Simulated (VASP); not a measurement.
VASP runs on TiPbO3 (space group Pm-3m) share one base input (PBE GGA, plane waves, VASP's PBE PAW potentials (set 64)) and change the settings named in each case.

INCAR:
```
SYSTEM = TiPbO3
PREC = Accurate
ENCUT = 400
EDIFF = 1E-6
NELM = 100
ALGO = Normal
LREAL = .FALSE.
LASPH = .TRUE.
ISMEAR = 0
SIGMA = 0.01
GGA = PE
LMAXMIX = 4
LWAVE = .FALSE.
LCHARG = .FALSE.
ISIF = 2
```

KPOINTS:
```
Regular mesh
0
Gamma
  6 6 6
```

**POSCAR**
```
TiPbO3
3.969050
  1.0000000000   0.0000000000   0.0000000000
  0.0000000000   1.0000000000   0.0000000000
  0.0000000000   0.0000000000   1.0000000000
Ti Pb O
1 1 3
Direct
  0.5000000000   0.5000000000   0.5000000000
  0.0000000000   0.0000000000   0.0000000000
  0.5000000000   0.0000000000   0.5000000000
  0.0000000000   0.5000000000   0.5000000000
  0.5000000000   0.5000000000   0.0000000000
```

POTCAR, in this order: Ti_sv Pb_d O (PBE.64 set). Program: vasp_std.

```
change                                                                                                                                                  E(σ→0) (eV/atom)  pressure (GPa)  gap on the mesh (eV)
------------------------------------------------------------------------------------------------------------------------------------------------------  ----------------  --------------  --------------------
base run                                                                                                                                                         -7.5529           -5.00                  1.65
GGA = PS                                                                                                                                                         -7.9474          -11.43                  1.61
GGA_COMPAT = .FALSE., LNONCOLLINEAR = .TRUE., LSORBIT = .TRUE., MAGMOM = 0.0 0.0 0.0 0.0 0.0 0.0 0.0 0.0 0.0 0.0 0.0 0.0 0.0 0.0 0.0, program vasp_ncl           -7.6139           -5.06                  1.62
KPOINTS 2×2×2 Γ-centred mesh                                                                                                                                     -7.3845           -2.33                  1.28
LDAU = .TRUE., LDAUJ = 0 0 0, LDAUL = 2 -1 -1, LDAUTYPE = 2, LDAUU = 6.0 0 0                                                                                     -6.7699            0.17                  2.48
```
 Energies of different potentials or functionals have different zeros.  Unless said otherwise, spin-orbit coupling is left out, though it shifts the bands of the heavy elements here. At 400 eV the pressure can carry a Pulay error.

Left out are runs that ran out of time, are held back, or changed the cell or the kind of run, fixed moments of cells without a moment, rows past the twelfth, gaps on odd meshes, pressures of charged cells and columns that move by less than the noise.

The structure comes from a computed database's TiPbO3 entry (Pm-3m); how it stands against other phases isn't given here. The cell was not relaxed at this level.
